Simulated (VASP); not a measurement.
VASP runs on BaSn (space group Cmcm) share one base input (PBEsol GGA, plane waves, VASP's PBE PAW potentials (set 64)) and change the settings named in each case.

**INCAR**
```
# general
SYSTEM  = BaSn
PREC    = Accurate
ENCUT   = 300   # plane-wave cut-off (eV)
LREAL   = .FALSE.   # projection in real space or not
LASPH   = .TRUE.

# electronic loop
EDIFF   = 1E-6
NELM    = 100
ALGO    = Normal   # blocked Davidson
LMAXMIX = 4   # l cut-off of mixed one-centre charges

# smearing
ISMEAR  = -1   # Fermi-Dirac
SIGMA   = 0.05   # width (eV)

# functional
GGA     = PS

# ions
ISIF    = 2   # forces and stress, cell fixed

# output
LWAVE   = .FALSE.
LCHARG  = .FALSE.
```

File KPOINTS:
```
Automatic mesh
0
Gamma
5 5 5
0 0 0
```

File POSCAR:
```
BaSn
6.362910
  0.4216726309  -1.0000000000   0.0000000000
  0.4216726309   1.0000000000   0.0000000000
  0.0000000000   0.0000000000   0.7410351553
Ba Sn
2 2
Cartesian
  0.4216726309   0.7288400000   0.1852587888
  0.4216726309  -0.7288400000   0.5557763665
  0.4216726309   0.1441200000   0.1852587888
  0.4216726309  -0.1441200000   0.5557763665
```

POTCAR, in this order: Ba_sv Sn_d (PBE.64 set). Program: vasp_std.

```csv
change,E(σ→0) (eV/atom),pressure (GPa),largest force (eV/Å),−TS (eV)
base run,-3.9220,-1.45,0.047,-0.0127
"GGA removed, POTCAR Ba_sv Sn_d (LDA.64 set)",-4.0951,…,…,…
"GGA_COMPAT = .FALSE., LNONCOLLINEAR = .TRUE., LSORBIT = .TRUE., MAGMOM = 0.0 0.0 0.0 0.0 0.0 0.0 0.0 0.0 0.0 0.0 0.0 0.0, program vasp_ncl",-4.0510,-1.49,0.042,-0.0129
KPOINTS 2×2×2 Γ-centred mesh,-3.9298,-1.85,0.673,-0.0100
```

**Question.** Complete the blanks.

**Answer.** 
- GGA removed, POTCAR Ba_sv Sn_d (LDA.64 set), pressure (GPa): -2.52
- GGA removed, POTCAR Ba_sv Sn_d (LDA.64 set), largest force (eV/Å): 0.098
- GGA removed, POTCAR Ba_sv Sn_d (LDA.64 set), −TS (eV): -0.0128

Energies of different potentials or functionals have different zeros.  Unless said otherwise, spin-orbit coupling is left out, though it shifts the bands of the heavy elements here. At 300 eV the pressure can carry a Pulay error.

Left out are runs that ran out of time, are held back, or changed the cell or the kind of run, fixed moments of cells without a moment, rows past the twelfth, gaps on odd meshes, pressures of charged cells and columns that move by less than the noise.

The structure comes from a computed database's BaSn entry (Cmcm); how it stands against other phases isn't given here. The cell was not relaxed at this level.
